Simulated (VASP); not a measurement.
The input files of a VASP run:

**KPOINTS**
```
Automatic mesh
0
Gamma
6 6 6
0 0 0
```

**INCAR**
```
SYSTEM = Si
PREC = Accurate
ENCUT = 400
EDIFF = 1E-6
NELM = 40
ALGO = Normal
LREAL = .FALSE.
LASPH = .TRUE.
ISMEAR = 0
SIGMA = 0.05
GGA = PE
LWAVE = .FALSE.
LCHARG = .FALSE.
ISIF = 2
```

**POSCAR**
```
Si
1
    0.0000000000     2.7155000000     2.7155000000
    2.7155000000     0.0000000000     2.7155000000
    2.7155000000     2.7155000000     0.0000000000
Si
3
Direct
  0.0000000000   0.0000000000   0.0000000000
  0.2500000000   0.2500000000   0.2500000000
  0.2500000000   0.2500000000   0.2500000000
```

POTCAR, in this order: Si (PBE.64 set). Program: vasp_std.

Output of the run:

standard output:
```
...
 WARNING: CNORMN: search vector ill defined
 WARNING: CNORMN: search vector ill defined
DAV:  24    -0.106529402448E+03   -0.13504E-07   -0.32917E-05   274   0.243E-02    0.267E+00
 WARNING: CNORMN: search vector ill defined
 WARNING: CNORMN: search vector ill defined
 WARNING: CNORMN: search vector ill defined
 WARNING: CNORMN: search vector ill defined
 WARNING: CNORMN: search vector ill defined
 WARNING: CNORMN: search vector ill defined
 WARNING: CNORMN: search vector ill defined
 WARNING: CNORMN: search vector ill defined
 WARNING: CNORMN: search vector ill defined
 WARNING: CNORMN: search vector ill defined
 WARNING: CNORMN: search vector ill defined
DAV:  25    -0.106529405899E+03   -0.34501E-05   -0.21556E-05   332   0.209E-02    0.181E+00
 WARNING: CNORMN: search vector ill defined
 WARNING: CNORMN: search vector ill defined
 WARNING: CNORMN: search vector ill defined
 WARNING: CNORMN: search vector ill defined
 WARNING: CNORMN: search vector ill defined
 WARNING: CNORMN: search vector ill defined
 WARNING: CNORMN: search vector ill defined
 WARNING: CNORMN: search vector ill defined
 WARNING: CNORMN: search vector ill defined
 WARNING: CNORMN: search vector ill defined
DAV:  26    -0.106529405884E+03    0.14668E-07   -0.19055E-05   350   0.223E-02    0.123E+00
 WARNING: CNORMN: search vector ill defined
 WARNING: CNORMN: search vector ill defined
 WARNING: CNORMN: search vector ill defined
 WARNING: CNORMN: search vector ill defined
 WARNING: CNORMN: search vector ill defined
 WARNING: CNORMN: search vector ill defined
 WARNING: CNORMN: search vector ill defined
 WARNING: CNORMN: search vector ill defined
 WARNING: CNORMN: search vector ill defined
 WARNING: CNORMN: search vector ill defined
DAV:  27    -0.106529406390E+03   -0.50641E-06   -0.10166E-05   332   0.213E-02    0.719E-01
 WARNING: CNORMN: search vector ill defined
 WARNING: CNORMN: search vector ill defined
 WARNING: CNORMN: search vector ill defined
 WARNING: CNORMN: search vector ill defined
 WARNING: CNORMN: search vector ill defined
 WARNING: CNORMN: search vector ill defined
 WARNING: CNORMN: search vector ill defined
 WARNING: CNORMN: search vector ill defined
 WARNING: CNORMN: search vector ill defined
DAV:  28    -0.106529407524E+03   -0.11334E-05   -0.77942E-06   342   0.179E-02    0.329E-01
 WARNING: CNORMN: search vector ill defined
 WARNING: CNORMN: search vector ill defined
 WARNING: CNORMN: search vector ill defined
 WARNING: CNORMN: search vector ill defined
 WARNING: CNORMN: search vector ill defined
 WARNING: CNORMN: search vector ill defined
 WARNING: CNORMN: search vector ill defined
 WARNING: CNORMN: search vector ill defined
 WARNING: CNORMN: search vector ill defined
 WARNING: CNORMN: search vector ill defined
 WARNING: CNORMN: search vector ill defined
DAV:  29    -0.106529408448E+03   -0.92480E-06   -0.37995E-06   314   0.151E-02
   1 F= -.10652941E+03 E0= -.10652613E+03  d E =-.655727E-02
```

OUTCAR:
```
------------------------ aborting loop because EDIFF is reached ----------------------------------------
  FORCE on cell =-STRESS in cart. coord.  units (eV):
  Direction    XX          YY          ZZ          XY          YZ          ZX
  --------------------------------------------------------------------------------------
  Total      -14.9847374    -14.9847374    -14.9847374     -0.0000000     -0.0000000      0.0000000
  in kB     -599.4877360   -599.4877360   -599.4877360     -0.0000000     -0.0000000      0.0000000
  external PRESSURE =    -599.4877360 kB  Pullay stress =       0.0000000 kB
  volume of cell :       40.05
      direct lattice vectors                 reciprocal lattice vectors
     0.000000000  2.715500000  2.715500000    -0.184128153  0.184128153  0.184128153
     2.715500000  0.000000000  2.715500000     0.184128153 -0.184128153  0.184128153
     2.715500000  2.715500000  0.000000000     0.184128153  0.184128153 -0.184128153
 POSITION                                       TOTAL-FORCE (eV/Angst)
 -----------------------------------------------------------------------------------
      0.00000      0.00000      0.00000         0.000000      0.000000      0.000000
      1.35775      1.35775      1.35775        -0.000000     -0.000000     -0.000000
      1.35775      1.35775      1.35775        -0.000000     -0.000000     -0.000000
 -----------------------------------------------------------------------------------
    total drift:                                0.000000      0.000000      0.000000
  FREE ENERGIE OF THE ION-ELECTRON SYSTEM (eV)
  ---------------------------------------------------
  free  energy   TOTEN  =      -106.5294084485 eV

  energy  without entropy=     -106.5228511739  energy(sigma->0) =     -106.52612981
```
(Selected blocks of OUTCAR.)

Problem. From input and log, find the fault in this run and mend it.

Solution. The cause: one atom is typed twice, on or next to the same site. The run ends without an error. To mend it, correct POSCAR.
### POSCAR
```
Si
1
    0.0000000000     2.7155000000     2.7155000000
    2.7155000000     0.0000000000     2.7155000000
    2.7155000000     2.7155000000     0.0000000000
Si
2
Direct
  0.0000000000   0.0000000000   0.0000000000
  0.2500000000   0.2500000000   0.2500000000
```
The mended run (PBE GGA, plane waves, VASP's PBE PAW potentials (set 64)) converges, and its OSZICAR ends with
```
   1 F= -.10820774E+02 E0= -.10820774E+02  d E =-.320666E-11
```

The compound is Si in the diamond structure. The cell was not relaxed at this level.
